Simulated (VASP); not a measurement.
Computed with PBEsol GGA, VASP's PBE PAW potentials (set 64) (plane waves; VASP 6.6.1).

VASP ran on this input.

INCAR:
```
# general
SYSTEM   =  Te
PREC     =  Accurate
ENCUT    =  480
LREAL    =  F
LASPH    =  T

# electronic loop
EDIFF    =  1E-7
NELM     =  100
ALGO     =  Normal
LMAXMIX  =  4

# smearing
ISMEAR   =  0
SIGMA    =  0.05

# functional
GGA      =  PS

# ions
ISIF     =  2

# output
LWAVE    =  F
LCHARG   =  F
```

File KPOINTS:
```
Automatic mesh
0
Gamma
6 6 4
0 0 0
```

### POSCAR
```
Te
1
    2.1643132869    -3.7487003016     0.0000000000
    2.1643132869     3.7487003016    -0.0000000000
   -0.0000000000    -0.0000000000     5.9665423537
Te
3
Direct
  1.0000000000   0.2809070119   0.6666670000
  0.7190929881   0.7190929881   0.0000000000
  0.2809070119   1.0000000000   0.3333330000
```

POTCAR, in this order: Te (PBE.64 set). Program: vasp_std.

Output of the run:

### OUTCAR
```
 ion  position               nearest neighbor table
   1  0.000  0.281  0.667-   2 2.90   3 2.90   2 3.37   2 3.37   3 3.37   3 3.37
   2  0.719  0.719  0.000-   3 2.90   1 2.90   1 3.37   3 3.37   3 3.37   1 3.37
   3  0.281  0.000  0.333-   2 2.90   1 2.90   2 3.37   2 3.37   1 3.37   1 3.37
  LATTYP: Found a hexagonal cell.
 ALAT       =     4.3286263358
 C/A-ratio  =     1.3783916399
 Subroutine PRICEL returns:
 Original cell was already a primitive cell.
 Subroutine GETGRP returns: Found  6 space group operations
The static configuration has the point symmetry C_2 .
 The point group associated with its full space group is D_3 .
The dynamic configuration has the point symmetry C_2 .
 Subroutine INISYM returns: Found  6 space group operations
 Subroutine IBZKPT returns following result:
 Found     24 irreducible k-points:

 Following reciprocal coordinates:
            Coordinates               Weight
  0.000000  0.000000  0.000000      1.000000
  0.166667  0.000000  0.000000      6.000000
  0.333333 -0.000000  0.000000      6.000000
  0.500000  0.000000  0.000000      3.000000
  0.166667  0.166667  0.000000      6.000000
  0.333333  0.166667  0.000000     12.000000
...
```

OSZICAR:
```
       N       E                     dE             d eps       ncg     rms          rms(c)
DAV:   1     0.783199934700E+02    0.78320E+02   -0.64504E+03   624   0.105E+03
DAV:   2    -0.483883290400E+01   -0.83159E+02   -0.79174E+02   821   0.153E+02
DAV:   3    -0.104837466898E+02   -0.56449E+01   -0.55776E+01   754   0.456E+01
DAV:   4    -0.105924461605E+02   -0.10870E+00   -0.10845E+00   757   0.760E+00
DAV:   5    -0.105948966747E+02   -0.24505E-02   -0.24505E-02   734   0.119E+00    0.134E+01
DAV:   6    -0.105759428546E+02    0.18954E-01   -0.14794E-02   689   0.821E-01    0.841E+00
DAV:   7    -0.105700196363E+02    0.59232E-02   -0.29815E-02   644   0.111E+00    0.305E-01
DAV:   8    -0.105694154617E+02    0.60417E-03   -0.50605E-03   644   0.462E-01    0.126E-01
DAV:   9    -0.105694346296E+02   -0.19168E-04   -0.16232E-04   807   0.962E-02    0.831E-02
DAV:  10    -0.105694375793E+02   -0.29497E-05   -0.17820E-05   679   0.303E-02    0.137E-02
DAV:  11    -0.105694350152E+02    0.25641E-05   -0.58187E-06   629   0.170E-02    0.346E-03
DAV:  12    -0.105694349615E+02    0.53691E-07   -0.63066E-07   719   0.535E-03
   1 F= -.10569435E+02 E0= -.10568901E+02  d E =-.106814E-02
```

File OUTCAR:
```
------------------------ aborting loop because EDIFF is reached ----------------------------------------
  FORCE on cell =-STRESS in cart. coord.  units (eV):
  Direction    XX          YY          ZZ          XY          YZ          ZX
  --------------------------------------------------------------------------------------
  Total       -0.0193980     -0.0193980      0.0248062      0.0000000     -0.0000000      0.0000000
  in kB       -0.3210062     -0.3210061      0.4105044      0.0000000     -0.0000000      0.0000000
  external PRESSURE =      -0.0771693 kB  Pullay stress =       0.0000000 kB
  volume of cell :       96.82
      direct lattice vectors                 reciprocal lattice vectors
     2.164313287 -3.748700302  0.000000000     0.231020159 -0.133379561  0.000000000
     2.164313287  3.748700302  0.000000000     0.231020159  0.133379561  0.000000000
     0.000000000  0.000000000  5.966542354     0.000000000  0.000000000  0.167601257
 POSITION                                       TOTAL-FORCE (eV/Angst)
 -----------------------------------------------------------------------------------
      0.60797      1.05304      3.97770         0.012428      0.021526      0.000000
      3.11269      0.00000      0.00000        -0.024856     -0.000000      0.000000
      0.60797     -1.05304      1.98885         0.012428     -0.021526     -0.000000
 -----------------------------------------------------------------------------------
    total drift:                               -0.000190     -0.000395      0.000015
  FREE ENERGIE OF THE ION-ELECTRON SYSTEM (eV)
  ---------------------------------------------------
  free  energy   TOTEN  =       -10.5694349615 eV

  energy  without entropy=      -10.5683668263  energy(sigma->0) =      -10.56890089
```
(Selected blocks of OUTCAR.)

OUTCAR:
```
 val. band max:        6.4709836454   @ k =   0.3333   0.3333   0.5000

 cond. band min:       6.7715956204   @ k =   0.0000   0.0000   0.5000


 Fermi energy:         6.4843281607

 k-point     1 :       0.0000    0.0000    0.0000
  band No.  band energies     occupation
      1      -7.4200      2.00000
      2      -4.0434      2.00000
      3      -4.0434      2.00000
      4       3.5068      2.00000
      5       3.8446      2.00000
      6       3.8446      2.00000
      7       4.7191      2.00000
      8       4.7191      2.00000
      9       5.4121      2.00000
     10       7.4601      0.00000
     11       7.4601      0.00000
     12       8.1530      0.00000
     13      11.2635      0.00000

 k-point     2 :       0.1667    0.0000    0.0000
  band No.  band energies     occupation
      1      -7.2035      2.00000
      2      -4.0835      2.00000
      3      -3.9710      2.00000
      4       2.1920      2.00000
      5       2.9232      2.00000
      6       3.3090      2.00000
      7       5.3419      2.00000
      8       5.5210      2.00000
      9       5.7924      2.00000
     10       7.1714      0.00000
     11       7.2612      0.00000
     12       7.8367      0.00000
     13      10.5129      0.00000

 k-point     3 :       0.3333   -0.0000    0.0000
  band No.  band energies     occupation
      1      -6.6140      2.00000
      2      -4.4255      2.00000
      3      -3.8007      2.00000
      4       1.3374      2.00000
      5       2.0232      2.00000
      6       2.7021      2.00000
      7       3.8645      2.00000
      8       5.6672      2.00000
      9       5.7021      2.00000
     10       7.0819      0.00000
     11       7.2824      0.00000
     12       9.2471      0.00000
     13       9.3790      0.00000

 k-point     4 :       0.5000    0.0000    0.0000
  band No.  band energies     occupation
      1      -6.0937      2.00000
      2      -4.8909      2.00000
      3      -3.7022      2.00000
...
```

Unless said otherwise, spin-orbit coupling is left out, though it shifts the bands of the heavy elements here.

The bands come out metallic on this mesh, with partly filled states at the Fermi level, so the difference between the printed "val. band max" and "cond. band min" is not a band gap. Real trigonal Te is a narrow-gap semiconductor.

The crystal is Te in the trigonal structure. It was relaxed first, which changed the volume by -5 %.
